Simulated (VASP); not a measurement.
# CsRe (F-43m) in VASP: notebook, part 2 of 2

VASP 6.6.1.

## 5. Band structure, BLYP

The input, INCAR:

```
  AGGAC = 1.0
  AGGAX = 1.0
  ALDAC = 0.0
  ALDAX = 1.0
  ALGO = Normal
  EDIFF = 1E-7
  ENCUT = 520
  GGA = B5
  ISIF = 2
  ISMEAR = -1
  LASPH = T
  LCHARG = F
  LMAXMIX = 4
  LREAL = F
  LWAVE = F
  NBANDS = 15
  NELM = 100
  PREC = Accurate
  SIGMA = 0.05
```

The input, KPOINTS:

```
k-points
0
Gamma
  7 7 7
```

The input, POSCAR:

```
CsRe
1.0
    0.0000000000      3.4223023900      3.4223023900
    3.4223023900      0.0000000000      3.4223023900
    3.4223023900      3.4223023900      0.0000000000
Cs Re
1 1
Direct
    0.2500000000      0.2500000000      0.2500000000
    0.5000000000      0.5000000000      0.5000000000
```

The input, KPOINTS_OPT:

```
path GXWKGLUWLK,UX
10
line-mode
reciprocal
 0.0000000000  0.0000000000  0.0000000000  G
 0.5000000000  0.0000000000  0.5000000000  X

 0.5000000000  0.0000000000  0.5000000000  X
 0.5000000000  0.2500000000  0.7500000000  W

 0.5000000000  0.2500000000  0.7500000000  W
 0.3750000000  0.3750000000  0.7500000000  K

 0.3750000000  0.3750000000  0.7500000000  K
 0.0000000000  0.0000000000  0.0000000000  G

 0.0000000000  0.0000000000  0.0000000000  G
 0.5000000000  0.5000000000  0.5000000000  L

 0.5000000000  0.5000000000  0.5000000000  L
 0.6250000000  0.2500000000  0.6250000000  U

 0.6250000000  0.2500000000  0.6250000000  U
 0.5000000000  0.2500000000  0.7500000000  W

 0.5000000000  0.2500000000  0.7500000000  W
 0.5000000000  0.5000000000  0.5000000000  L

 0.5000000000  0.5000000000  0.5000000000  L
 0.3750000000  0.3750000000  0.7500000000  K

 0.6250000000  0.2500000000  0.6250000000  U
 0.5000000000  0.0000000000  0.5000000000  X
```

Potentials or basis: VASP PAW PBE potentials, release 64 (Cs_sv, Re).

The run is started by

```
$ cat potpaw_PBE.64/Cs_sv/POTCAR potpaw_PBE.64/Re/POTCAR > POTCAR
$ mpirun -np 1 vasp_std > vasp.out
```

OUTCAR:

```text
EDIFF = 1E-7
   ENCUT = 520
   GGA = B5
   ISIF = 2
   ISMEAR = -1
   LASPH = T
   LREAL = F
   NELM = 100
   PREC = Accurate

 ion  position               nearest neighbor table
   1  0.250  0.250  0.250-   2 2.96   2 2.96   2 2.96   2 2.96
   2  0.500  0.500  0.500-   1 2.96   1 2.96   1 2.96   1 2.96

  LATTYP: Found a face centered cubic cell.
 ALAT       =     6.8446047800

  Lattice vectors:

 A1 = (   0.0000000000,   3.4223023900,   3.4223023900)
 A2 = (   3.4223023900,   0.0000000000,   3.4223023900)
 A3 = (   3.4223023900,   3.4223023900,   0.0000000000)

Analysis of symmetry for initial positions (statically):
=====================================================================
 Subroutine PRICEL returns:
 Original cell was already a primitive cell.

 Routine SETGRP: Setting up the symmetry group for a
 face centered cubic supercell.

 Subroutine GETGRP returns: Found 24 space group operations
 (whereof 24 operations were pure point group operations)
 out of a pool of 48 trial point group operations.

[... 168 lines left out ...]
      3      -7.1003      2.00000
      4      -7.1003      2.00000
      5      -0.4632      2.00000
      6       1.1467      1.99999
      7       1.1467      1.99999
      8       2.2536      0.00013
      9       2.2536      0.00013
     10       2.2536      0.00013
     11       5.2009      0.00000
     12       5.2009      0.00000
     13       5.2009      0.00000
     14       8.8197      0.00000
[... 329 lines left out ...]
      2      -7.4642      2.00000
      3      -7.2657      2.00000
      4      -7.1152      2.00000
      5       0.7359      2.00000
      6       0.9287      2.00000
      7       1.3290      1.99972
      8       1.7239      1.45655
      9       2.0118      0.01678
     10       2.2583      0.00012
     11       4.7543      0.00000
     12       5.4725      0.00000
     13       6.8237      0.00000
     14       7.8235      0.00000
     15       9.3331      0.00000

------------------------ aborting loop because EDIFF is reached ----------------------------------------

  FORCE on cell =-STRESS in cart. coord.  units (eV):
  Direction    XX          YY          ZZ          XY          YZ          ZX
  --------------------------------------------------------------------------------------
  -------------------------------------------------------------------------------------
  Total        1.0973659      1.0973659      1.0973659      0.0000000      0.0000000     -0.0000000
  in kB       21.9319326     21.9319326     21.9319326      0.0000000      0.0000000     -0.0000000
  external PRESSURE =      21.9319326 kB  Pullay stress =       0.0000000 kB

 VOLUME and BASIS-vectors are now :
 -----------------------------------------------------------------------------
  energy-cutoff  :      520.00
  volume of cell :       80.17
      direct lattice vectors                 reciprocal lattice vectors
     0.000000000  3.422302390  3.422302390    -0.146100474  0.146100474  0.146100474
     3.422302390  0.000000000  3.422302390     0.146100474 -0.146100474  0.146100474
     3.422302390  3.422302390  0.000000000     0.146100474  0.146100474 -0.146100474

 POSITION                                       TOTAL-FORCE (eV/Angst)
 -----------------------------------------------------------------------------------
      1.71115      1.71115      1.71115         0.000000      0.000000      0.000000
      3.42230      3.42230      3.42230        -0.000000     -0.000000     -0.000000
 -----------------------------------------------------------------------------------
    total drift:                                0.000000      0.000000      0.000000

  FREE ENERGIE OF THE ION-ELECTRON SYSTEM (eV)
  ---------------------------------------------------
  free  energy   TOTEN  =        -3.7339886197 eV

  energy  without entropy=       -3.6675106617  energy(sigma->0) =       -3.70074964
```

stdout:

```text
POSCAR found type information on POSCAR CsRe
 POSCAR found :  2 types and       2 ions
 scaLAPACK will be used
 -----------------------------------------------------------------------------
|                                                                             |
|                                                                             |
|     You enforced a specific xc type in the INCAR file but a different       |
|     I HOPE YOU KNOW WHAT YOU ARE DOING!                                     |
|                                                                             |
 -----------------------------------------------------------------------------

 LDA part: xc-table for (Slater(with rela. corr.)+VWN5), standard interpolation
 POSCAR, INCAR and KPOINTS ok, starting setup
 FFT: planning ... GRIDC
 FFT: planning ... GRID_SOFT
 FFT: planning ... GRID
 WAVECAR not read
 entering main loop
 Start KPOINTS_OPT (optional k-point list driver)
k-point batch [1-20\100]
k-point batch [21-40\100]
k-point batch [41-60\100]
k-point batch [61-80\100]
k-point batch [81-100\100]
```

It took 1.8 min on 1 thread of Intel Xeon Platinum 8259CL at 2.50GHz (Skylake/Cascade Lake), shared host; peak memory 0.23 GiB.

Results:

```yaml
Free_energy: -3.7340 eV
Pressure: 2.2 GPa
Band_gap_along_the_path: none (metal or under the smearing width)
```

Levels at the corners of the path, in eV from the Fermi level:
```
point  band 4  band 5  band 6  band 7  band 8  band 9  band 10  band 11  band 12  band 13
    Γ   -8.87   -2.24   -0.63   -0.63    0.48    0.48     0.48     3.43     3.43     3.43
    X   -8.89   -1.05   -0.95   -0.17   -0.17   -0.14     0.87     2.10     5.18     5.92
    X   -8.89   -1.05   -0.95   -0.17   -0.17   -0.14     0.87     2.10     5.18     5.92
    W   -8.89   -1.03   -0.91   -0.42   -0.06    0.28     0.54     3.12     3.50     5.05
    W   -8.89   -1.03   -0.91   -0.42   -0.06    0.28     0.54     3.12     3.50     5.05
    K   -8.88   -1.08   -0.76   -0.48   -0.03    0.12     0.56     2.63     4.55     4.83
    K   -8.88   -1.08   -0.76   -0.48   -0.03    0.12     0.56     2.63     4.55     4.83
    Γ   -8.87   -2.24   -0.63   -0.63    0.48    0.48     0.48     3.43     3.43     3.43
    Γ   -8.87   -2.24   -0.63   -0.63    0.48    0.48     0.48     3.43     3.43     3.43
    L   -8.87   -0.66   -0.50   -0.50   -0.48    0.04     0.04     2.95     4.24     4.24
    L   -8.87   -0.66   -0.50   -0.50   -0.48    0.04     0.04     2.95     4.24     4.24
    U   -8.88   -1.08   -0.76   -0.48   -0.03    0.12     0.56     2.63     4.55     4.83
    U   -8.88   -1.08   -0.76   -0.48   -0.03    0.12     0.56     2.63     4.55     4.83
    W   -8.89   -1.03   -0.91   -0.42   -0.06    0.28     0.54     3.12     3.50     5.05
    W   -8.89   -1.03   -0.91   -0.42   -0.06    0.28     0.54     3.12     3.50     5.05
    L   -8.87   -0.66   -0.50   -0.50   -0.48    0.04     0.04     2.95     4.24     4.24
    L   -8.87   -0.66   -0.50   -0.50   -0.48    0.04     0.04     2.95     4.24     4.24
    K   -8.88   -1.08   -0.76   -0.48   -0.03    0.12     0.56     2.63     4.55     4.83
    U   -8.88   -1.08   -0.76   -0.48   -0.03    0.12     0.56     2.63     4.55     4.83
    X   -8.89   -1.05   -0.95   -0.17   -0.17   -0.14     0.87     2.10     5.18     5.92
```

Caveat: the PAW data sets were made with another functional, which shifts forces and pressure a little; spin-orbit coupling is left out, which moves the levels of the heavy elements.

## 6. Overview

```csv
level,pressure (GPa)
PBEsol,-3.0
RPBE,0.5
revPBE,0.1
BLYP,2.2
```

Alike in all rows: task band structure; potentials or basis VASP PAW PBE potentials, release 64 (Cs_sv, Re); no spin polarisation; cell as given; k mesh 7 × 7 × 7; cutoff (eV) 520; smearing fermi-dirac 0.05 eV.

The pressure there spans -3.0 GPa (PBEsol) to 2.2 GPa (BLYP); a positive pressure means that this level wants a larger cell, a negative one a smaller.

Caveats: the PAW data sets were made with another functional, which shifts forces and pressure a little; spin-orbit coupling is left out, which moves the levels of the heavy elements.

Total energies depend on the potentials used, so only differences within one code and one set of settings carry meaning.
